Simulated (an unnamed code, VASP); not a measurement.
# Cross-check of MnTeS (1T-MnSTe monolayer) between VASP and the unnamed code, part 2 of 2

Wanted: the spread between two codes on one cell, functional and k mesh. Of the first pair: The structure shown is the start of the unnamed-code relaxation below; VASP solves that cell, so the two are compared at the walk's first step.

VASP 6.6.1 and the unnamed code.

So far: Starting point; the unnamed code: relaxation, PBE with D3(BJ).

## Step 3: VASP: single point, PBE with D3(BJ), start cell, pair 1

Level of this step: PBE with D3(BJ), spin-polarised from a ferromagnetic start; plane waves and PAW (Te, Mn_pv, S) (VASP).

The same cell, functional, mesh and smearing now go to VASP, with its own data sets.

Lines of VASP's logs that name or quote its potential files are left out.

INCAR

```
SYSTEM = MnTeS
PREC = Accurate
ENCUT = 400
EDIFF = 1E-06
NELM = 200
ISMEAR = -1
SIGMA = 0.05
LREAL = .FALSE.
ALGO = Normal
GGA = PE
IVDW = 12
NBANDS = 22
ISPIN = 2
MAGMOM = -0.06 2.73 0
LASPH = .TRUE.
LMAXMIX = 4
LORBIT = 11
LWAVE = .FALSE.
LCHARG = .FALSE.
ISIF = 2
LDIPOL = .TRUE.
IDIPOL = 3
DIPOL = 0.5 0.5 0.503
LVHAR = .TRUE.
GGA_COMPAT = .FALSE.
NELMDL = -8
KPAR = 2
```

POSCAR

```
MnTeS
1.0
    3.5552030000      0.0000000000      0.0000000000
   -1.7776010000      3.0788960000      0.0000000000
    0.0000000000      0.0000000000     36.5611500000
Te Mn S
1 1 1
Direct
    0.6666665333      0.3333334416      0.4622392895
    0.0000000000      0.0000000000      0.5081265223
    0.3333331854      0.6666665584      0.5377607105
```

KPOINTS

```
Automatic mesh
0
Gamma
12 12 1
0 0 0
```

PAW data sets: Te, Mn_pv and S (PBE family, release 64).

Run with:

```
$ mpirun -np 2 vasp_std
```

Numbers of over 12 decimals in the logs are rounded to 6 here.

Output:

```text
[banner, memory and clock lines left out]
running    2 mpi-ranks, on    1 nodes
 distrk:  each k-point on    1 cores,    2 groups
 distr:  one band on    1 cores,    1 groups

 POSCAR found type information on POSCAR TeMnS
 POSCAR found :  3 types and       3 ions
 LDA part: xc-table for (Slater+PW92), standard interpolation
 POSCAR, INCAR and KPOINTS ok, starting setup
 FFT: planning ... GRIDC
 FFT: planning ... GRID_SOFT
 FFT: planning ... GRID
 WAVECAR not read
 entering main loop
       N       E                     dE             d eps       ncg     rms          rms(c)
DAV:   1     0.133549880703E+03    0.13355E+03   -0.96449E+03  2024   0.641E+02
DAV:   2    -0.527288608731E+01   -0.13882E+03   -0.13361E+03  2278   0.184E+02
DAV:   3    -0.191426608396E+02   -0.13870E+02   -0.13674E+02  2118   0.547E+01
DAV:   4    -0.195754081290E+02   -0.43275E+00   -0.43236E+00  2230   0.111E+01
DAV:   5    -0.195872047448E+02   -0.11797E-01   -0.11796E-01  2442   0.170E+00
DAV:   6    -0.195873226903E+02   -0.11795E-03   -0.11794E-03  2318   0.148E-01
DAV:   7    -0.195873254952E+02   -0.28049E-05   -0.28050E-05  2494   0.218E-02
DAV:   8    -0.195873255447E+02   -0.49532E-07   -0.49177E-07  1672   0.250E-03    0.173E+01
DAV:   9    -0.265075603781E+02   -0.69202E+01   -0.11367E+02  1944   0.662E+01    0.405E+01
DAV:  10    -0.169509120861E+02    0.95566E+01   -0.48286E+01  1974   0.541E+01    0.734E+00
DAV:  11    -0.174169825922E+02   -0.46607E+00   -0.24595E+00  2014   0.797E+00    0.482E+00
DAV:  12    -0.173001889269E+02    0.11679E+00   -0.92414E-01  1984   0.694E+00    0.204E+00
DAV:  13    -0.173062816649E+02   -0.60927E-02   -0.56559E-02  1894   0.131E+00    0.107E+00
DAV:  14    -0.172173908622E+02    0.88891E-01   -0.78083E-02  1962   0.150E+00    0.591E-01
[...]
DAV:  31    -0.173417699977E+02   -0.11503E-03   -0.31196E-07  1598   0.202E-03    0.102E-03
DAV:  32    -0.173418165434E+02   -0.46546E-04   -0.33965E-07  1680   0.161E-03    0.623E-04
DAV:  33    -0.173418261926E+02   -0.96493E-05   -0.57591E-08  1424   0.762E-04    0.423E-04
DAV:  34    -0.173418289198E+02   -0.27272E-05   -0.64983E-08  1478   0.614E-04    0.268E-04
DAV:  35    -0.173418353273E+02   -0.64074E-05   -0.72578E-08  1430   0.572E-04    0.158E-04
DAV:  36    -0.173418378072E+02   -0.24799E-05   -0.26204E-08  1376   0.414E-04    0.989E-05
DAV:  37    -0.173418388476E+02   -0.10405E-05   -0.18553E-08  1346   0.357E-04    0.808E-05
DAV:  38    -0.173418391216E+02   -0.27393E-06   -0.46503E-09  1436   0.229E-04
   1 F= -.18086298E+02 E0= -.18082035E+02  d E =-.852571E-02  mag=     2.9995
```

OUTCAR, selected parts (step 3):

```text
ion  position               nearest neighbor table
   1  0.667  0.333  0.462-   2 2.65   2 2.65   2 2.65
   2  0.000  0.000  0.508-   3 2.32   3 2.32   3 2.32   1 2.65   1 2.65   1 2.65
   3  0.333  0.667  0.538-   2 2.32   2 2.32   2 2.32

  LATTYP: Found a hexagonal cell.
 ALAT       =     3.5552030000
 C/A-ratio  =    10.2838431448

 Subroutine GETGRP returns: Found  6 space group operations
 (whereof  6 operations were pure point group operations)

The static configuration has the point symmetry C_3v.

 Found     19 irreducible k-points:

   k-points           NKPTS =     19   k-points in BZ     NKDIM =     19   number of bands    NBANDS=     22

   dimension x,y,z NGX =    24 NGY =   24 NGZ =  240
   dimension x,y,z NGXF=    48 NGYF=   48 NGZF=  480

   ENCUT  =  400.0 eV  29.40 Ry    5.42 a.u.   5.80  5.80 59.62*2*pi/ulx,y,z

   NELECT =      25.0000    total number of electrons

 k-points in reciprocal lattice and weights: Automatic mesh
   0.00000000  0.00000000  0.00000000       0.007
   0.08333333  0.00000000  0.00000000       0.042
   0.16666667  0.00000000  0.00000000       0.042
   0.25000000  0.00000000  0.00000000       0.042
   0.33333333  0.00000000  0.00000000       0.042
   0.41666667  0.00000000  0.00000000       0.042
   0.50000000  0.00000000  0.00000000       0.021
   0.08333333  0.08333333  0.00000000       0.042
   0.16666667  0.08333333  0.00000000       0.083
[...]
0.33333333  0.25000000  0.00000000       0.083
   0.33333333  0.33333333  0.00000000       0.014

 dipolmoment           0.000000      0.000000      0.060882 electrons x Angstroem

 average (electrostatic) potential at core
       1 -97.8271       2 -78.5269       3 -94.8349

 E-fermi :  -3.1142

 spin component 1
 k-point     1 :       0.0000    0.0000    0.0000
  band No.  band energies     occupation
    ...
      8      -7.4909      1.00000
      9      -5.8594      1.00000
     10      -5.8594      1.00000
     11      -5.6416      1.00000
     12      -3.8898      1.00000
     13      -2.7958      0.00171
     14      -2.7958      0.00171
     15      -0.8538      0.00000
     16      -0.8538      0.00000
     17       0.6600      0.00000
    ...

 k-point     2 :       0.0833    0.0000    0.0000
  band No.  band energies     occupation
    ...
      8      -7.4560      1.00000
      9      -5.9170      1.00000
     10      -5.8945      1.00000
     11      -5.5763      1.00000
     12      -3.9327      1.00000
     13      -3.0867      0.36583
     14      -2.8939      0.01205
     15      -1.4172      0.00000
     16      -0.9688      0.00000
     17       0.7965      0.00000
    ...

 k-point     3 :       0.1667    0.0000    0.0000
  band No.  band energies     occupation
    ...
     10      -5.9762      1.00000
     11      -5.5249      1.00000
     12      -4.2833      1.00000
     13      -3.4449      0.99866
     14      -3.1919      0.82552
     15      -2.3626      0.00000
     16      -1.1933      0.00000
     17       1.1411      0.00000
     18       1.9049      0.00000
     19       2.2080      0.00000
    ...

 k-point     4 :       0.2500    0.0000    0.0000
  band No.  band energies     occupation
    ...
     10      -6.0397      1.00000
     11      -5.6184      1.00000
     12      -4.7270      1.00000
     13      -3.8701      1.00000
     14      -3.6509      0.99998
     15      -2.7152      0.00034
     16      -1.3761      0.00000
     17       1.6143      0.00000
     18       2.1557      0.00000
     19       2.4570      0.00000
    ...

 k-point     5 :       0.3333    0.0000    0.0000
  band No.  band energies     occupation
    ...
     10      -6.0018      1.00000
     11      -5.7268      1.00000
     12      -5.1327      1.00000
     13      -4.3468      1.00000
     14      -4.1708      1.00000
     15      -2.5021      0.00000
     16      -1.4897      0.00000
     17       1.4721      0.00000
     18       2.2556      0.00000
     19       2.8417      0.00000
    ...

 k-point     6 :       0.4167    0.0000    0.0000
  band No.  band energies     occupation
    ...
     10      -5.8361      1.00000
     11      -5.8353      1.00000
     12      -5.3904      1.00000
     13      -4.6575      1.00000
     14      -4.6413      1.00000
     15      -2.2362      0.00000
     16      -1.5515      0.00000
     17       1.0511      0.00000
     18       2.3432      0.00000
     19       3.0098      0.00000
    ...

 Edisp (eV)   -0.74446

  Total      -0.19090    -0.19090     1.00078    -0.00000     0.00000     0.00000
  in kB      -0.76425    -0.76425     4.00654    -0.00000     0.00000     0.00000
  external pressure =        0.83 kB  Pullay stress =        0.00 kB

  energy-cutoff  :      400.00
  volume of cell :      400.20
      direct lattice vectors                 reciprocal lattice vectors
     3.555203000  0.000000000  0.000000000     0.281277890  0.162395826  0.000000000
    -1.777601000  3.078896000  0.000000000     0.000000000  0.324791744  0.000000000
     0.000000000  0.000000000 36.561150000     0.000000000  0.000000000  0.027351437

 POSITION                                       TOTAL-FORCE (eV/Angst)
 -----------------------------------------------------------------------------------
      1.77760      1.02630     16.90000        -0.000000      0.000000     -0.416758
      0.00000      0.00000     18.57769         0.000000     -0.000000      0.026355
     -0.00000      2.05260     19.66115         0.000000     -0.000000      0.390403
 -----------------------------------------------------------------------------------
    total drift:                                0.000312      0.000063     -0.000707

  FREE ENERGIE OF THE ION-ELECTRON SYSTEM (eV)
  ---------------------------------------------------
  free  energy   TOTEN  =       -18.0862983155 eV

  energy  without entropy=      -18.0777726097  energy(sigma->0) =      -18.08203546

 vacuum level on the upper side and lower side of the slab         2.354         1.348

 total charge
# of ion       s       p       d       tot
------------------------------------------
    1        1.395   1.948   0.046   3.390
    2        0.307   6.317   5.020  11.644
    3        1.350   2.348   0.000   3.699
--------------------------------------------------
tot          3.053  10.613   5.066  18.732

 magnetization (x)
# of ion       s       p       d       tot
------------------------------------------
    1        0.001  -0.092   0.002  -0.089
    2        0.035   0.048   2.856   2.938
    3        0.003   0.006   0.000   0.009
--------------------------------------------------
tot          0.039  -0.038   2.858   2.859

[... 6 further parts left out ...]
```

The cell holds one magnetic atom, so no antiferromagnetic order fits into it.

## Step 4: Side by side

Known differences besides the potentials themselves: VASP starts from the moments at which the unnamed code ended; the unnamed code cuts the interaction across the vacuum, VASP repeats the sheet with a dipole correction (LDIPOL); the data sets hold 37 valence electrons in the unnamed code (on its PAW soft_1 files) and 25 in VASP; the cutoff is 420 eV in the unnamed code and 400 eV in VASP. Total energies have different zeros and are not compared.

Forces (eV/Å; atoms numbered as in POSCAR):

| atom | unnamed code x, y, z | VASP x, y, z |
| --- | --- | --- |
| Te1 | 0.000, 0.000, -0.410 | 0.000, 0.000, -0.417 |
| Mn2 | 0.000, 0.000, 0.011 | 0.000, 0.000, 0.026 |
| S3 | 0.000, 0.000, 0.400 | 0.000, 0.000, 0.390 |

The forces differ by 6.4 meV/Å r.m.s., which is 3.4 % of the r.m.s. force of 0.191 eV/Å (both taken over all components). Moments aren't recorded for both runs of this pair, so they may hold unlike magnetic states. Where the cell holds vacuum, a pressure given here is an average over it and none of the material.

## Step 5: unnamed code: relaxation, PBE with D3(BJ)

This run makes the geometry at which the two programs are then compared.

The structure compared here is the end of the unnamed-code relaxation.

This is the run of step 2 again, met here at its other cell.

## Step 6: VASP: single point, PBE with D3(BJ), relaxed cell, pair 2

The same cell, functional, mesh and smearing now go to VASP, with its own data sets.

INCAR is that of step 3.

POSCAR

```
MnTeS
1.0
    3.4782363058      0.0000000000      0.0000000000
   -1.7391181529      3.0122410012      0.0000000000
    0.0000000000      0.0000000000     36.5611500200
Te Mn S
1 1 1
Direct
    0.6666666667      0.3333333333      0.4598774334
    0.0000000000      0.0000000000      0.5082090217
    0.3333333333      0.6666666667      0.5400400761
```

KPOINTS is that of step 3.

Run with:

```
$ mpirun -np 2 vasp_std
```

Output:

```text
[... set-up lines as in an earlier step ...]
 entering main loop
       N       E                     dE             d eps       ncg     rms          rms(c)
DAV:   1     0.132502415297E+03    0.13250E+03   -0.96667E+03  2032   0.641E+02
DAV:   2    -0.581029415871E+01   -0.13831E+03   -0.13317E+03  2248   0.186E+02
DAV:   3    -0.191438961500E+02   -0.13334E+02   -0.13140E+02  2164   0.542E+01
DAV:   4    -0.195416405074E+02   -0.39774E+00   -0.39733E+00  2252   0.107E+01
[...]
DAV:  37    -0.173596067489E+02   -0.16138E-05   -0.11444E-08  1334   0.278E-04    0.127E-04
DAV:  38    -0.173596081104E+02   -0.13615E-05   -0.24786E-08  1358   0.372E-04    0.815E-05
DAV:  39    -0.173596082301E+02   -0.11970E-06   -0.29804E-09  1460   0.163E-04
   1 F= -.18123289E+02 E0= -.18118193E+02  d E =-.101927E-01  mag=     2.9211
```

Parts of OUTCAR (step 6):

```text
 Edisp (eV)   -0.76368

  Total      -0.17312    -0.17312    -0.11670     0.00000    -0.00000     0.00000
  in kB      -0.72410    -0.72410    -0.48812     0.00000    -0.00000     0.00000
  external pressure =       -0.65 kB  Pullay stress =        0.00 kB

 POSITION                                       TOTAL-FORCE (eV/Angst)
 -----------------------------------------------------------------------------------
      1.73912      1.00408     16.81365        -0.000000     -0.000000     -0.006074
      0.00000      0.00000     18.58071         0.000000     -0.000000      0.010517
     -0.00000      2.00816     19.74449        -0.000000      0.000000     -0.004443
 -----------------------------------------------------------------------------------
    total drift:                                0.000000     -0.000000     -0.001198

  FREE ENERGIE OF THE ION-ELECTRON SYSTEM (eV)
  ---------------------------------------------------
  free  energy   TOTEN  =       -18.1232894870 eV

  energy  without entropy=      -18.1130968291  energy(sigma->0) =      -18.11819316

 magnetization (x)
# of ion       s       p       d       tot
------------------------------------------
    1        0.001  -0.079   0.001  -0.076
    2        0.032   0.041   2.810   2.883
    3        0.003  -0.016   0.000  -0.014
--------------------------------------------------
tot          0.036  -0.054   2.811   2.793

[... 1 part as in an earlier step ...]

[... 2 further parts left out ...]
[key lines of the parts left out:]
E-fermi :  -2.9324
```

## Step 7: Comparison

What differs besides the data sets and the points named for the pairs above, as far as they apply: the data sets hold 37 valence electrons in the unnamed code (on its PAW soft_1 files) and 25 in VASP; site moments are counted in spheres of each program's own size. Total energies have different zeros and are not compared.

Both answers:

| quantity | unnamed code | VASP | difference |
| --- | --- | --- | --- |
| total moment (μB) | 2.92 | 2.92 | 0.00 |
| moment on Mn2 (μB) | 2.73 | 2.88 | -0.15 |
| moment on Te1 (μB) | -0.06 | -0.08 | +0.01 |

The largest component of a force difference here is 9 meV/Å. Where the cell holds vacuum, a pressure given here is an average over it and none of the material.

## Step 8: Outcome

| Item | Value |
| --- | --- |
| r.m.s. force difference (single point, PBE with D3(BJ), start cell, pair 1) | 6.4 meV/Å |
| difference in total moment (single point, PBE with D3(BJ), relaxed cell, pair 2) | 0.0025 μB |

In words: The r.m.s. force difference is 6.4 meV/Å (single point, PBE with D3(BJ), start cell, pair 1), within the 12 meV/Å picked in this series as the mark of a large difference. The data sets hold unlike numbers of valence electrons (37 in the unnamed code and 25 in VASP), so part of the differences may come from the potentials. How closely two codes agree says nothing of how well the functional describes the real material.

[Lines on the potential files, build, host, timing and source positions are cut from VASP's logs without a mark.]

[Logs are printed without paths, hosts, clocks, repeated set-up lines and the standing remarks that a program may print on its own settings, such as how far it seeks lower states.]

[Hosts, paths, dates, database ids (printed as entryN), source tags and the programs' standing remarks are cut or masked in the printed files.]

[VASP runs that did not converge can be left out without a line of their own.]
